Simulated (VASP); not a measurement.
Method: PBE GGA, VASP's PBE PAW potentials (set 64) (plane waves; VASP).

A VASP calculation is set up with these files.

**INCAR**
```
! general
SYSTEM   =  InN
PREC     =  Accurate
ENCUT    =  520
LREAL    =  .FALSE.
LASPH    =  .TRUE.
ICHARG   =  11

! electronic loop
EDIFF    =  1E-7
NELM     =  100
ALGO     =  Normal
LMAXMIX  =  4

! smearing
ISMEAR   =  0
SIGMA    =  0.05

! functional
GGA      =  PE

! output
LWAVE    =  .FALSE.
LCHARG   =  .FALSE.
LORBIT   =  11
```

POSCAR:
```
InN
1
    1.7930213371    -3.1056041283     0.0000000000
    1.7930213371     3.1056041283     0.0000000000
    0.0000000000     0.0000000000     5.7833968605
In N
2 2
Direct
  0.6666670000   0.3333330000   0.4998532939
  0.3333330000   0.6666670000   0.9998532939
  0.6666670000   0.3333330000   0.8791467061
  0.3333330000   0.6666670000   0.3791467061
```

KPOINTS:
```
k-points along high-symmetry lines
10
Line-mode
Reciprocal
  0.000000   0.000000   0.000000 ! GAMMA
 -0.000000   0.500000   0.000000 ! M

 -0.000000   0.500000   0.000000 ! M
 -0.333333   0.666667   0.000000 ! K

 -0.333333   0.666667   0.000000 ! K
  0.000000   0.000000   0.000000 ! GAMMA

  0.000000   0.000000   0.000000 ! GAMMA
  0.000000   0.000000   0.500000 ! A

  0.000000   0.000000   0.500000 ! A
 -0.000000   0.500000   0.500000 ! L

 -0.000000   0.500000   0.500000 ! L
 -0.333333   0.666667   0.500000 ! H

 -0.333333   0.666667   0.500000 ! H
  0.000000   0.000000   0.500000 ! A

 -0.000000   0.500000   0.500000 ! L
 -0.000000   0.500000   0.000000 ! M

 -0.333333   0.666667   0.500000 ! H
 -0.333333   0.666667   0.000000 ! K
```

POTCAR, in this order: In_d N (PBE.64 set). Program: vasp_std. Read from the step before: CHGCAR.

**Question.** What will the output report for the number of irreducible k-points (NKPTS), largest plane-wave count, number of space-group operations, FFT grid (NGX, NGY, NGZ)?

**Answer.** 
| Item | Value |
|---|---|
| number of irreducible k-points (NKPTS) | 90 |
| largest plane-wave count | 1762 |
| number of space-group operations | 12 |
| FFT grid (NGX, NGY, NGZ) | 28 × 28 × 48 |

The compound is InN in the wurtzite structure. It was relaxed first.
